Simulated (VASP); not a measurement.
# LiGeN (P1) in VASP: density of states with PBE

Aim: the density of states of LiGeN with PBE.

All numbers are computed with VASP 6.6.1; they aren't measurements. Logs are shortened: lines on timing, memory, paths and dates and some standing lists are left out, and cuts for length are marked.

## Step 1: The structure

The typed cell holds 12 atoms: a = 3.021 Å, b = 5.231 Å, c = 9.784 Å, α = 80.06°, β = 89.42°, γ = 89.98°.

The cell was built by a generator and needn't be a form met in nature.

## Step 2: Density of states, PBE

The input, POSCAR:

```
LiGeN                                   
1.0
    3.0189139584     -0.0008874792     -0.1098637536
    0.0103362083      5.2275776933      0.1980485743
    0.4512119636      1.3224104289      9.6832477014
  Li              Ge              N             
     4     4     4
Direct
     0.3849865334638938    0.0391413878528562    0.4937746624884523
     0.8845364515930947    0.5391567286107330    0.4937500188296103
     0.9045363152580638    0.0353924713406693    0.0030543093793945
     0.4047477385690118    0.5355059383680092    0.0030902092027125
     0.8774804061967530    0.1307861006809358    0.7271531356361027
     0.3774152874013195    0.6307863018436901    0.7271507622503359
     0.8966654358656174    0.2935900859624265    0.2358838647014548
     0.3966476078399586    0.7936195162316798    0.2359088850686599
     0.3810655805148742    0.3312957639424903    0.6223714067670129
     0.8810806045439010    0.8312992888149987    0.6223532396537319
     0.4000447074264478    0.1610212613475310    0.1304824641535003
     0.9000869913270688    0.6610322150039927    0.1305207518690302
```

The input, INCAR.step1:

```
SYSTEM = LiGeN
PREC = Accurate ; ENCUT = 520
EDIFF = 1E-6 ; ISMEAR = 0
SIGMA = 0.1 ; LREAL = .False.
LASPH = .True. ; NELM = 60
ALGO = Normal ; ISIF = 2
LWAVE = .False. ; LCHARG = .True.
GGA = PE ; KPAR = 8
```

The input, KPOINTS.step1:

```
Automatic mesh
0
Gamma
  7 4 4
  0 0 0
```

The input, INCAR.step2:

```
SYSTEM = LiGeN
PREC = Accurate ; ENCUT = 520
EDIFF = 1E-6 ; ISMEAR = -5
SIGMA = 0.1 ; LREAL = .False.
LASPH = .True. ; NELM = 60
ALGO = Normal ; ISIF = 2
LWAVE = .False. ; LCHARG = .False.
GGA = PE ; LORBIT = 11
KPAR = 8 ; NEDOS = 1001
ICHARG = 11
```

The input, KPOINTS.step2:

```
Automatic mesh
0
Gamma
  11 6 6
  0 0 0
```

Potentials or basis: VASP PAW PBE potentials, release 64 (Li_sv, Ge_d, N).

The run is started by

```console
> cat potpaw_PBE.64/Li_sv/POTCAR potpaw_PBE.64/Ge_d/POTCAR potpaw_PBE.64/N/POTCAR > POTCAR
> cp INCAR.step1 INCAR
> cp KPOINTS.step1 KPOINTS
> mpirun -np 8 vasp_std > vasp.out
> cp INCAR.step2 INCAR
> cp KPOINTS.step2 KPOINTS
> mpirun -np 8 vasp_std > vasp.out
```

OUTCAR:

```text
SYSTEM = LiGeN
   PREC = Accurate
   ENCUT = 520
   EDIFF = 1E-6
   ISMEAR = -5
   LREAL = .False.
   LASPH = .True.
   NELM = 60
   ISIF = 2
   GGA = PE
   LORBIT = 11
   ICHARG = 11

 ion  position               nearest neighbor table
   1  0.385  0.039  0.494-  10 2.14  10 2.14   9 2.14
   2  0.885  0.539  0.494-   9 2.14   9 2.14  10 2.14
   3  0.905  0.035  0.003-  12 2.13  11 2.13  11 2.13   5 2.66
   4  0.405  0.536  0.003-  12 2.13  11 2.13  12 2.13   6 2.66
   5  0.877  0.131  0.727-   9 2.01  10 2.02   9 2.02   3 2.66
   6  0.377  0.631  0.727-  10 2.01   9 2.01  10 2.02   4 2.66
   7  0.897  0.294  0.236-  11 2.02  12 2.02  11 2.02
   8  0.397  0.794  0.236-  12 2.02  12 2.02  11 2.02
   9  0.381  0.331  0.622-   5 2.01   6 2.01   5 2.02   2 2.14   2 2.14   1 2.14
  10  0.881  0.831  0.622-   6 2.01   5 2.02   6 2.02   1 2.14   1 2.14   2 2.14
  11  0.400  0.161  0.130-   7 2.02   8 2.02   7 2.02   3 2.13   4 2.13   3 2.13
  12  0.900  0.661  0.131-   8 2.02   8 2.02   7 2.02   4 2.13   3 2.13   4 2.13

  LATTYP: Found a triclinic cell.
 ALAT       =     9.7835396266
 B/A-ratio  =     0.5347081249
 C/A-ratio  =     0.3087750051
 COS(alpha) =     0.0003041366
 COS(beta)  =     0.0100543516
 COS(gamma) =     0.1726308554

  Lattice vectors:

 A1 = (  -0.4512119636,  -1.3224104289,  -9.6832477014)
 A2 = (  -0.0103362083,  -5.2275776933,  -0.1980485743)
 A3 = (  -3.0189139584,   0.0008874792,   0.1098637536)

Analysis of symmetry for initial positions (statically):
=====================================================================
 Subroutine PRICEL returns:
 Original cell was already a primitive cell.

 Routine SETGRP: Setting up the symmetry group for a
 triclinic supercell.

 Subroutine GETGRP returns: Found  1 space group operations
 (whereof  1 operations were pure point group operations)
 out of a pool of  2 trial point group operations.

The static configuration has the point symmetry C_1 .

Analysis of symmetry for dynamics (positions and initial velocities):
=====================================================================
 Subroutine PRICEL returns:
 Original cell was already a primitive cell.

 Routine SETGRP: Setting up the symmetry group for a
 triclinic supercell.

 Subroutine GETGRP returns: Found  1 space group operations
 (whereof  1 operations were pure point group operations)
 out of a pool of  2 trial point group operations.

The dynamic configuration has the point symmetry C_1 .

 Subroutine INISYM returns: Found  1 space group operations
 (whereof  1 operations are pure point group operations),
 and found     1 'primitive' translations

----------------------------------------------------------------------------------------

                                     Primitive cell

  volume of cell :     152.2842

  direct lattice vectors                    reciprocal lattice vectors
     3.018913958 -0.000887479 -0.109863754     0.330684518 -0.000070435 -0.015399344
     0.010336208  5.227577693  0.198048574    -0.000897607  0.192288254 -0.026218371
     0.451211964  1.322410429  9.683247701     0.003770224 -0.003933613  0.103632656

  length of vectors
     3.020912498  5.231338128  9.783539627     0.331042890  0.194069527  0.103775794

  position of ions in fractional coordinates (direct lattice)
     0.384986533  0.039141388  0.493774662
     0.884536452  0.539156729  0.493750019
     0.904536315  0.035392471  0.003054309
     0.404747739  0.535505938  0.003090209
     0.877480406  0.130786101  0.727153136
     0.377415287  0.630786302  0.727150762
     0.896665436  0.293590086  0.235883865
     0.396647608  0.793619516  0.235908885
     0.381065581  0.331295764  0.622371407
     0.881080605  0.831299289  0.622353240
     0.400044707  0.161021261  0.130482464
     0.900086991  0.661032215  0.130520752

  ion indices of the primitive-cell ions
   primitive index   ion index
                 1           1
                 2           2
                 3           3
                 4           4
                 5           5
                 6           6
                 7           7
                 8           8
                 9           9
                10          10
                11          11
                12          12

----------------------------------------------------------------------------------------

 KPOINTS: Automatic mesh

Automatic generation of k-mesh.
 Grid dimensions read from file:
 generate k-points for:   11    6    6

 Generating k-lattice:

  Cartesian coordinates                     Fractional coordinates (reciprocal lattice)
     0.030062229 -0.000006403 -0.001399940     0.090909091 -0.000000000 -0.000000000
    -0.000149601  0.032048042 -0.004369729     0.000000000  0.166666667  0.000000000
     0.000628371 -0.000655602  0.017272109     0.000000000  0.000000000  0.166666667

  Length of vectors
     0.030094808  0.032344921  0.017295966

  Shift w.r.t. Gamma in fractional coordinates (k-lattice)
     0.000000000  0.000000000  0.000000000

 TETIRR: Found   1188 inequivalent tetrahedra from     2376

 Subroutine IBZKPT returns following result:
 ===========================================

 Found    200 irreducible k-points:

 Following reciprocal coordinates:
            Coordinates               Weight
  0.000000  0.000000  0.000000      1.000000
  0.090909  0.000000  0.000000      2.000000
  0.181818 -0.000000  0.000000      2.000000
  0.272727 -0.000000  0.000000      2.000000
  0.363636  0.000000  0.000000      2.000000
  0.454545 -0.000000  0.000000      2.000000
[... 16 lines left out ...]
  0.454545  0.333333  0.000000      2.000000
 -0.454545  0.333333  0.000000      2.000000
 [... further k-points ...]
   k-points           NKPTS =    200   k-points in BZ     NKDIM =    200   number of bands    NBANDS=     52
   number of dos      NEDOS =   1001   number of ions     NIONS =     12
   total plane-waves  NPLWV =  76800
   dimension x,y,z NGX =    24 NGY =   40 NGZ =   80
   dimension x,y,z NGXF=    48 NGYF=   80 NGZF=  160
   ions per type =               4   4   4
   NGX,Y,Z   is equivalent  to a cutoff of  13.21, 12.71, 13.59 a.u.
   NGXF,Y,Z  is equivalent  to a cutoff of  26.42, 25.42, 27.19 a.u.
 SYSTEM =  LiGeN
   PREC   = accura    normal or accurate (medium, high low for compatibility)
   ISTART =      0    job   : 0-new  1-cont  2-samecut
   ICHARG =     11    charge: 1-file 2-atom 10-const
   ISPIN  =      1    spin polarized calculation?
   LNONCOLLINEAR =      F non collinear calculations
   LSORBIT =      F    spin-orbit coupling
   LASPH  =      T    aspherical Exc in radial PAW
   ENCUT  =  520.0 eV  38.22 Ry    6.18 a.u.   5.62  9.73 18.19*2*pi/ulx,y,z
   NELM   =     60;   NELMIN=  2; NELMDL=  0     # of ELM steps
   EDIFF  = 0.1E-05   stopping-criterion for ELM
   LREAL  =      F    real-space projection
[... 7 lines left out ...]
   TEBEG  =    0.0;   TEEND  =   0.0 temperature during run
   PSTRESS=    0.0 pullay stress
   NELECT =      88.0000    total number of electrons
   NUPDOWN=      -1.0000    fix difference up-down
   EMIN   =  10.00;   EMAX   =-10.00  energy-range for DOS
   EFERMI =   0.00;   METHOD = LEGACY
   ISMEAR =    -5;   SIGMA  =   0.10  broadening in eV -4-tet -1-fermi 0-gaus
   EFERMI_NEDOS =   21; number of points for ismear=-14 and -15
   IALGO  =     38    algorithm
   IMIX   =      4    mixing-type and parameters
     AMIX     =   0.40;   BMIX     =  1.00
     AMIX_MAG =   1.60;   BMIX_MAG =  1.00
  volume/ion in A,a.u.               =      12.69        85.64
  Fermi-wavevector in a.u.,A,eV,Ry     =   1.363591  2.576813 25.298404  1.859380
  Thomas-Fermi vector in A             =   2.489981
   LORBIT       =     11    0 simple, 1 ext, 2 COOP (PROOUT), +10 PAW based schemes
   GGA     = PE    functional components
   LHFCALC =     F    Hartree Fock is set to
   AEXX    =    0.0000 exact exchange contribution
   IVDW    =     0    specifies the selected vdW correction
   LEPSILON=     F    determine dielectric tensor
   LRPA    =     F    only Hartree local field effects (RPA)
 non-spin polarized calculation
 Fermi weights with tetrahedron method with Bloechl corrections
  energy-cutoff  :      520.00
  volume of cell :      152.28
 maximum number of plane-waves:      4126

 number of electron      87.9999941 magnetization

 Free energy of the ion-electron system (eV)
  ---------------------------------------------------
  ext. energy  EPLUGINS =         0.00000000
  ---------------------------------------------------
  free energy    TOTEN  =       -62.66343194 eV

  energy without entropy =      -62.66343194  energy(sigma->0) =      -62.66343194

 E-fermi :   4.2875     XC(G=0): -10.2226

 val. band max:        4.2824764975   @ k =   0.0909   0.5000   0.1667
 cond. band min:       5.6181386554   @ k =   0.0000   0.0000   0.5000
 fundamental gap:      1.3356621578
 Fermi energy:         4.2874961334

 k-point     1 :       0.0000    0.0000    0.0000
  band No.  band energies     occupation
      1     -40.7700      2.00000
      2     -40.7544      2.00000
      3     -40.7539      2.00000
      4     -40.7385      2.00000
      5     -19.8799      2.00000
      6     -19.8198      2.00000
[... 1309 lines left out ...]
     51      10.0705      0.00000
     52      10.2013      0.00000

 [... further k-points ...]

------------------------ aborting loop because EDIFF is reached ----------------------------------------

  FORCE on cell =-STRESS in cart. coord.  units (eV):
  Direction    XX          YY          ZZ          XY          YZ          ZX
  --------------------------------------------------------------------------------------
  -------------------------------------------------------------------------------------
  Total       -0.1587911     -0.1417879     -0.1386274     -0.0052039      0.0263192     -0.0182845
  in kB       -1.6706360     -1.4917463     -1.4584941     -0.0547496      0.2769031     -0.1923709
  external PRESSURE =      -1.5402921 kB  Pullay stress =       0.0000000 kB

 VOLUME and BASIS-vectors are now :
 -----------------------------------------------------------------------------
  energy-cutoff  :      520.00
  volume of cell :      152.28
      direct lattice vectors                 reciprocal lattice vectors
     3.018913958 -0.000887479 -0.109863754     0.330684518 -0.000070435 -0.015399344
     0.010336208  5.227577693  0.198048574    -0.000897607  0.192288254 -0.026218371
     0.451211964  1.322410429  9.683247701     0.003770224 -0.003933613  0.103632656

 POSITION                                       TOTAL-FORCE (eV/Angst)
 -----------------------------------------------------------------------------------
      1.38544      0.85725      4.74680         0.000504      0.002128     -0.000297
      2.89870      3.47064      4.79070         0.002664      0.002017      0.000549
      2.73246      0.18825     -0.06279        -0.000050      0.001128      0.000851
      1.22883      2.80313      0.09151        -0.001157     -0.000901     -0.000527
      2.97849      1.64451      6.97070        -0.002148      0.000830     -0.006580
      1.47400      4.25874      7.12464        -0.001015      0.002079     -0.006738
      2.81642      1.84590      2.24376        -0.001944     -0.000242     -0.001367
      1.31209      4.46032      2.39796        -0.001401     -0.000716     -0.001664
      1.43465      2.55457      6.05032         0.002413     -0.002987      0.003540
      2.94931      5.16791      6.09424         0.002219     -0.003009      0.005245
      1.26824      1.01395      1.25143         0.000402      0.000165      0.004276
      2.78301      3.62740      1.29589        -0.000486     -0.000493      0.002711
 -----------------------------------------------------------------------------------
    total drift:                                0.000917     -0.000209     -0.000317

  FREE ENERGIE OF THE ION-ELECTRON SYSTEM (eV)
  ---------------------------------------------------
  free  energy   TOTEN  =       -62.6634319413 eV

  energy  without entropy=      -62.6634319413  energy(sigma->0) =      -62.66343194

 total charge

# of ion       s       p       d       tot
------------------------------------------
    1        2.018   0.052   0.000   2.071
    2        2.018   0.052   0.000   2.071
    3        2.023   0.056   0.000   2.080
    4        2.023   0.056   0.000   2.080
    5        1.156   1.105  10.131  12.391
    6        1.156   1.105  10.131  12.391
    7        1.155   1.101  10.129  12.386
    8        1.155   1.101  10.129  12.386
    9        1.247   2.446   0.000   3.694
   10        1.247   2.446   0.000   3.694
   11        1.248   2.445   0.000   3.693
   12        1.248   2.445   0.000   3.693
--------------------------------------------------
tot         17.696  14.412  40.520  72.628
```

Wall time 5 min (8 MPI ranks of Intel Xeon Platinum 8488C (Sapphire Rapids), shared host); peak memory 1.1 GiB.

What came out:

```
Valence electrons inside the program's atomic spheres : Li 2.07, 2.08; Ge 12.39; N 3.69
```

States per cell in windows of 0.5 eV (zero at the valence-band top; states under -8 eV left out):
```csv
from (eV),total,N12_p,N11_p,N10_p,N9_p,Ge8_p,Ge7_p
-8.0,2.29,0.09,0.09,0.12,0.12,0.02,0.02
-7.5,2.11,0.08,0.08,0.06,0.06,0.02,0.02
-7.0,1.98,0.03,0.03,0.09,0.09,0.01,0.01
-6.5,0.31,0.00,0.00,0.01,0.01,0.00,0.00
-6.0,0.03,0.00,0.00,0.00,0.00,0.00,0.00
-5.5,0.36,0.04,0.04,0.01,0.01,0.03,0.03
-5.0,1.49,0.16,0.16,0.07,0.07,0.10,0.10
-4.5,3.20,0.29,0.29,0.20,0.20,0.16,0.16
-4.0,2.46,0.18,0.18,0.24,0.24,0.07,0.07
-3.5,2.61,0.30,0.30,0.22,0.22,0.10,0.10
-3.0,2.29,0.23,0.23,0.28,0.28,0.07,0.07
-2.5,1.80,0.19,0.20,0.23,0.23,0.05,0.05
-2.0,1.36,0.16,0.16,0.16,0.16,0.03,0.03
-1.5,2.41,0.23,0.23,0.20,0.20,0.10,0.10
-1.0,3.46,0.23,0.23,0.22,0.22,0.17,0.17
-0.5,2.70,0.12,0.12,0.29,0.29,0.05,0.05
0.0,0.00,0.00,0.00,0.00,0.00,0.00,0.00
0.5,0.00,0.00,0.00,0.00,0.00,0.00,0.00
1.0,0.02,0.00,0.00,0.00,0.00,0.00,0.00
1.5,0.52,0.02,0.02,0.01,0.01,0.02,0.02
2.0,1.08,0.06,0.06,0.02,0.02,0.05,0.05
2.5,1.89,0.07,0.07,0.08,0.08,0.06,0.06
3.0,1.54,0.05,0.05,0.06,0.06,0.05,0.05
3.5,1.63,0.06,0.06,0.05,0.05,0.06,0.06
4.0,1.20,0.05,0.05,0.04,0.04,0.04,0.04
4.5,2.18,0.09,0.09,0.05,0.05,0.07,0.07
5.0,2.83,0.10,0.10,0.07,0.07,0.09,0.09
5.5,2.16,0.07,0.07,0.07,0.06,0.08,0.08
6.0,0.64,0.01,0.01,0.01,0.01,0.04,0.04
6.5,0.34,0.01,0.01,0.01,0.01,0.02,0.02
7.0,0.00,0.00,0.00,0.00,0.00,0.00,0.00
7.5,0.00,0.00,0.00,0.00,0.00,0.00,0.00
```

Caveat: the cutoff is under 1.25 times the usual one of these potentials, so pressure, stress and relaxed cells hold a basis-set (Pulay) error.
